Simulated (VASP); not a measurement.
Consider the following.

```yaml
crystal:
  lattice:
    - [0.00000, 3.00149, 3.00149]
    - [3.01650, 0.00000, 3.00149]
    - [3.01650, 3.00149, 0.00000]
  atoms:
    - { symbol: Li, position: [0.25000, 0.25000, 0.25000] }
    - { symbol: Li, position: [0.75000, 0.75000, 0.75000] }
    - { symbol: Se, position: [0.00000, 0.00000, 0.00000] }
```

Computed with PBE GGA, VASP's PBE PAW potentials (set 64) (plane waves; VASP). Run with 600 eV cut-off, 8×8×8 Γ-centred mesh, Gaussian smearing of 0.050 eV, potentials Li_sv Se.

Task: Estimate the energy per atom (σ→0).

Result: 
```
Item                            Value
---------------------  --------------
energy per atom (σ→0)  -3.711 eV/atom
```

The absolute energy has meaning only against runs of the same code, potentials and settings.

The compound is Li2Se in the antifluorite structure. This cell was strained or had an atom moved on purpose.
